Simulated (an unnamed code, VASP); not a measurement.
## Ga4As3P (ordered alloy, x = 0.25, built in the cubic cell of 8 atoms (invented)) in two plane-wave programs

Wanted: the spread between two codes on one cell, functional and k mesh. The cell is generated by rule, not measured, and may not be a known phase. The cell is taken from a series of runs on this material, whose earlier steps may have relaxed, scaled, displaced or heated it; both programs get it as it stands.

Main program and level: unnamed code; plane waves, with VASP 6.6.1 beside it; r2SCAN.

## (1) Starting point

Symmetry: P-43m, No. 215, cubic system. The conventional cell has a = 5.611 Å, b = 5.611 Å, c = 5.611 Å, α = 90.00°, β = 90.00°, γ = 90.00°. Nearest to P lie 4 Ga at 2.39 Å. Nearest to As lie 4 Ga at 2.44 Å. Ga has 1 P at 2.39 Å and 3 As at 2.44 Å nearest. Farther neighbours are not listed.

## (2) VASP: relaxation of cell and atoms, r2SCAN, pair 1

The relaxed volume is the usual yardstick between codes: in a stiff, nearly cubic crystal its relative difference is about their pressure difference at one cell divided by the bulk modulus.

Lines of VASP's logs that name or quote its potential files are left out.

INCAR reads:

```
SYSTEM = Ga4As3P
PREC = Accurate
ENCUT = 550
EDIFF = 1E-07
NELM = 120
ISMEAR = 0
SIGMA = 0.01
LREAL = .FALSE.
ALGO = Normal
METAGGA = R2SCAN
LASPH = .TRUE.
NBANDS = 44
LORBIT = 11
LWAVE = .FALSE.
LCHARG = .FALSE.
ISIF = 3
IBRION = 2
NSW = 80
EDIFFG = -0.005
GGA_COMPAT = .FALSE.
NELMIN = 4
EFERMI = MIDGAP
LMIXTAU = .TRUE.
KPAR = 2
```

POSCAR reads:

```
Ga4As3P
1.0
    5.6108200000      0.0000000000      0.0000000000
    0.0000000000      5.6108200000      0.0000000000
    0.0000000000      0.0000000000      5.6108200000
P As Ga
1 3 4
Direct
    0.0000000000      0.0000000000      0.0000000000
    0.0000000000      0.5000000000      0.5000000000
    0.5000000000      0.0000000000      0.5000000000
    0.5000000000      0.5000000000      0.0000000000
    0.2457000937      0.2457000937      0.2457000937
    0.2457000937      0.7542999063      0.7542999063
    0.7542999063      0.2457000937      0.7542999063
    0.7542999063      0.7542999063      0.2457000937
```

KPOINTS reads:

```
Automatic mesh
0
Gamma
4 4 4
0 0 0
```

The projector-augmented-wave data sets are P, As and Ga_d (PBE family, release 64).

On the command line:

```
> mpirun -np 2 vasp_std
```

Numbers of over 12 decimals in the logs are rounded to 6 here.

The log of the run:

```text
[banner, memory and clock lines left out]
running    2 mpi-ranks, on    1 nodes
 distrk:  each k-point on    1 cores,    2 groups
 distr:  one band on    1 cores,    1 groups

 POSCAR found type information on POSCAR P AsGa
 POSCAR found :  3 types and       8 ions
|                                                                             |
|               ----> ADVICE to this user running VASP <----                  |
|                                                                             |
|     You enforced a specific xc type in the INCAR file but a different       |
|     [... a line on the potential file left out ...]
|     I HOPE YOU KNOW WHAT YOU ARE DOING!                                     |
|                                                                             |

 LDA part: xc-table for (None), standard interpolation
 POSCAR, INCAR and KPOINTS ok, starting setup
 FFT: planning ... GRIDC
 FFT: planning ... GRID_SOFT
 FFT: planning ... GRID
 WAVECAR not read
 entering main loop
       N       E                     dE             d eps       ncg     rms          rms(c)
DAV:   1     0.584222577766E+03    0.58422E+03   -0.35221E+04   944   0.251E+03
DAV:   2    -0.542792833050E+01   -0.58965E+03   -0.57383E+03   936   0.635E+02
DAV:   3    -0.104936029634E+03   -0.99508E+02   -0.95894E+02  1044   0.182E+02
DAV:   4    -0.110921631779E+03   -0.59856E+01   -0.59490E+01  1056   0.446E+01
DAV:   5    -0.111086106014E+03   -0.16447E+00   -0.16419E+00  1116   0.738E+00    0.731E+00
DAV:   6    -0.105233429495E+03    0.58527E+01   -0.27617E+00  1176   0.203E+01    0.437E+00
DAV:   7    -0.100683635054E+03    0.45498E+01   -0.12451E+00   948   0.764E+00    0.217E+00
DAV:   8    -0.102948104906E+03   -0.22645E+01   -0.18778E+00   912   0.621E+00    0.892E-01
DAV:   9    -0.102354686795E+03    0.59342E+00   -0.15581E-01  1000   0.296E+00    0.699E-01
DAV:  10    -0.102984319136E+03   -0.62963E+00   -0.96039E-02   908   0.241E+00    0.415E-01
DAV:  11    -0.102302320111E+03    0.68200E+00   -0.45133E-01   912   0.356E+00    0.188E-01
DAV:  12    -0.102512972839E+03   -0.21065E+00   -0.74239E-02   924   0.157E+00    0.220E-01
DAV:  13    -0.102563993947E+03   -0.51021E-01   -0.19654E-02   928   0.766E-01    0.221E-01
DAV:  14    -0.102532443875E+03    0.31550E-01   -0.56419E-02   892   0.154E+00    0.150E-01
[...]
DAV:  21    -0.102571010767E+03   -0.14033E-04   -0.47372E-05   916   0.408E-02    0.415E-03
DAV:  22    -0.102571015371E+03   -0.46044E-05   -0.32369E-05   908   0.345E-02    0.855E-03
DAV:  23    -0.102571015248E+03    0.12385E-06   -0.29919E-06  1140   0.105E-02    0.905E-03
DAV:  24    -0.102571021616E+03   -0.63683E-05   -0.43656E-06   996   0.122E-02    0.587E-03
DAV:  25    -0.102571029102E+03   -0.74859E-05   -0.61577E-06  1008   0.138E-02    0.287E-03
DAV:  26    -0.102571030008E+03   -0.90634E-06   -0.92076E-07   952   0.527E-03    0.200E-03
DAV:  27    -0.102571030238E+03   -0.22977E-06   -0.41749E-08   524   0.147E-03    0.898E-04
DAV:  28    -0.102571030220E+03    0.17519E-07   -0.65900E-08   500   0.198E-03
   1 F= -.10257103E+03 E0= -.10257103E+03  d E =-.102571E+03
 curvature:   0.00 expect dE= 0.000E+00 dE for cont linesearch  0.000E+00
 trial: gam= 0.00000 g(F)=  0.222E-04 g(S)=  0.249E-03 ort = 0.000E+00 (trialstep = 0.100E+01)
 search vector abs. value=  0.271E-03
 bond charge predicted
       N       E                     dE             d eps       ncg     rms          rms(c)
DAV:   1    -0.102573458210E+03   -0.24280E-02   -0.39427E-02  1096   0.240E+00    0.297E-01
DAV:   2    -0.102571616349E+03    0.18419E-02   -0.58266E-03  1080   0.966E-01    0.141E-01
DAV:   3    -0.102570952369E+03    0.66398E-03   -0.10656E-03  1172   0.372E-01    0.270E-02
DAV:   4    -0.102570956901E+03   -0.45323E-05   -0.44476E-04   896   0.192E-01    0.202E-02
DAV:   5    -0.102571020075E+03   -0.63174E-04   -0.35990E-05  1172   0.401E-02    0.224E-02
DAV:   6    -0.102571030920E+03   -0.10844E-04   -0.74524E-06   908   0.186E-02    0.305E-02
DAV:   7    -0.102571048051E+03   -0.17131E-04   -0.27293E-06  1160   0.128E-02    0.371E-03
DAV:   8    -0.102571056166E+03   -0.81159E-05   -0.24060E-06   972   0.136E-02    0.470E-03
DAV:   9    -0.102571055957E+03    0.20965E-06   -0.37372E-07   804   0.397E-03    0.272E-03
DAV:  10    -0.102571055892E+03    0.65018E-07   -0.31254E-08   496   0.147E-03
   2 F= -.10257106E+03 E0= -.10257106E+03  d E =-.256714E-04
 trial-energy change:   -0.000026  1 .order   -0.000097   -0.000271    0.000076
 step:   0.4716(harm=  0.7808)  dis= 0.00014  next Energy=  -102.571087 (dE=-0.563E-04)
 reached required accuracy - stopping structural energy minimisation
```

OUTCAR, selected parts (step 2):

```text
ion  position               nearest neighbor table
   1  0.000  0.000  0.000-   5 2.39   6 2.39   7 2.39   8 2.39
   2  0.000  0.500  0.500-   5 2.44   6 2.44   7 2.44   8 2.44
   3  0.500  0.000  0.500-   5 2.44   6 2.44   7 2.44   8 2.44
   4  0.500  0.500  0.000-   5 2.44   6 2.44   7 2.44   8 2.44
   5  0.246  0.246  0.246-   1 2.39   2 2.44   3 2.44   4 2.44
   6  0.246  0.754  0.754-   1 2.39   2 2.44   3 2.44   4 2.44
   7  0.754  0.246  0.754-   1 2.39   2 2.44   3 2.44   4 2.44
   8  0.754  0.754  0.246-   1 2.39   2 2.44   3 2.44   4 2.44

  LATTYP: Found a simple cubic cell.
 ALAT       =     5.6108200000

 Subroutine GETGRP returns: Found 24 space group operations
 (whereof 24 operations were pure point group operations)

The static configuration has the point symmetry T_d .

 Found     10 irreducible k-points:

   k-points           NKPTS =     10   k-points in BZ     NKDIM =     10   number of bands    NBANDS=     44

   dimension x,y,z NGX =    48 NGY =   48 NGZ =   48
   dimension x,y,z NGXF=    96 NGYF=   96 NGZF=   96

   ENCUT  =  550.0 eV  40.42 Ry    6.36 a.u.  10.73 10.73 10.73*2*pi/ulx,y,z

   NELECT =      72.0000    total number of electrons

 k-points in reciprocal lattice and weights: Automatic mesh
   0.00000000  0.00000000  0.00000000       0.016
   0.25000000  0.00000000  0.00000000       0.094
   0.50000000  0.00000000  0.00000000       0.047
   0.25000000  0.25000000  0.00000000       0.188
   0.50000000  0.25000000  0.00000000       0.188
   0.50000000  0.50000000  0.00000000       0.047
   0.25000000  0.25000000  0.25000000       0.125
   0.50000000  0.25000000  0.25000000       0.188
   0.50000000  0.50000000  0.25000000       0.094
   0.50000000  0.50000000  0.50000000       0.016

 average (electrostatic) potential at core
       1 -87.4206       2 -54.6903       3 -54.6903       4 -54.6903       5 -71.0604
       6 -71.0604       7 -71.0604       8 -71.0604

 E-fermi :   4.4375

 k-point     1 :       0.0000    0.0000    0.0000
  band No.  band energies     occupation
    ...
     32       1.1047      2.00000
     33       1.1047      2.00000
     34       3.8158      2.00000
     35       3.8158      2.00000
     36       3.8158      2.00000
     37       5.0593      0.00000
     38       5.4794      0.00000
     39       5.4794      0.00000
     40       5.7812      0.00000
     41       5.7812      0.00000
    ...

 k-point     2 :       0.2500    0.0000    0.0000
  band No.  band energies     occupation
    ...
     32       1.3091      2.00000
     33       1.3091      2.00000
     34       2.0061      2.00000
     35       3.1509      2.00000
     36       3.1509      2.00000
     37       5.5796      0.00000
     38       6.3713      0.00000
     39       6.6434      0.00000
     40       6.6467      0.00000
     41       6.9060      0.00000
    ...

 k-point     3 :       0.5000    0.0000    0.0000
  band No.  band energies     occupation
    ...
     32       0.4129      2.00000
     33       1.9447      2.00000
     34       1.9447      2.00000
     35       2.2063      2.00000
     36       2.2063      2.00000
     37       6.0178      0.00000
     38       6.2165      0.00000
     39       7.5138      0.00000
     40       7.5499      0.00000
     41       8.8261      0.00000
    ...

  Total       -0.0389501     -0.0389501     -0.0389501     -0.0000000     -0.0000000     -0.0000000
  in kB       -0.3525492     -0.3525492     -0.3525492     -0.0000000     -0.0000000     -0.0000000
  external PRESSURE =      -0.3525492 kB  Pullay stress =       0.0000000 kB

  energy-cutoff  :      550.00
  volume of cell :      177.01
      direct lattice vectors                 reciprocal lattice vectors
     5.614787168  0.000000000  0.000000000     0.178101141  0.000000000  0.000000000
    -0.000000000  5.614787168  0.000000000    -0.000000000  0.178101141 -0.000000000
    -0.000000000  0.000000000  5.614787168     0.000000000 -0.000000000  0.178101141

 POSITION                                       TOTAL-FORCE (eV/Angst)
 -----------------------------------------------------------------------------------
      5.61479      5.61479      5.61479        -0.000000     -0.000000      0.000000
      5.61479      2.80739      2.80739        -0.000000      0.000000     -0.000000
      2.80739      5.61479      2.80739        -0.000000      0.000000      0.000000
      2.80739      2.80739      5.61479        -0.000000     -0.000000     -0.000000
      1.37926      1.37926      1.37926        -0.001832     -0.001832     -0.001832
      1.37926      4.23553      4.23553        -0.001832      0.001832      0.001832
      4.23553      1.37926      4.23553         0.001832     -0.001832      0.001832
      4.23553      4.23553      1.37926         0.001832      0.001832     -0.001832
 -----------------------------------------------------------------------------------
    total drift:                                0.000000      0.000000      0.000000

  FREE ENERGIE OF THE ION-ELECTRON SYSTEM (eV)
  ---------------------------------------------------
  free  energy   TOTEN  =      -102.5710558918 eV

  energy  without entropy=     -102.5710558918  energy(sigma->0) =     -102.57105589

 reached required accuracy - stopping structural energy minimisation

 total charge
# of ion       s       p       d       tot
------------------------------------------
    1        1.012   1.511   0.000   2.523
    2        1.202   1.646   0.032   2.880
    3        1.202   1.646   0.032   2.880
    4        1.202   1.646   0.032   2.880
    5        0.842   0.801  10.002  11.646
    6        0.842   0.801  10.002  11.646
    7        0.842   0.801  10.002  11.646
    8        0.842   0.801  10.002  11.646
--------------------------------------------------
tot          7.986   9.653  40.106  57.745

[... 3 further parts left out ...]
```

CONTCAR:

```
Ga4As3P
   1.00000000000000
     5.6147871682221453    0.0000000000000000    0.0000000000000000
    -0.0000000000000000    5.6147871682221453    0.0000000000000000
    -0.0000000000000000    0.0000000000000000    5.6147871682221453
  P               As              Ga
     1     3     4
Direct
     1.0000000000000000    1.0000000000000000    1.0000000000000000
     1.0000000000000000    0.5000000000000000    0.5000000000000000
     0.5000000000000000    1.0000000000000000    0.5000000000000000
     0.5000000000000000    0.5000000000000000    1.0000000000000000
     0.2456468945795002    0.2456468945795002    0.2456468945795002
     0.2456468945795002    0.7543531054204998    0.7543531054204998
     0.7543531054204998    0.2456468945795002    0.7543531054204998
     0.7543531054204998    0.7543531054204998    0.2456468945795002
```

(Continued in part 2 of 2.)

[Lines on the potential files, build, host, timing and source positions are cut from VASP's logs without a mark.]

[Logs are printed without paths, hosts, clocks, repeated set-up lines and the standing remarks that a program may print on its own settings, such as how far it seeks lower states.]

[Hosts, paths, dates, database ids (printed as entryN), source tags and the programs' standing remarks are cut or masked in the printed files.]

[VASP runs that did not converge can be left out without a line of their own.]
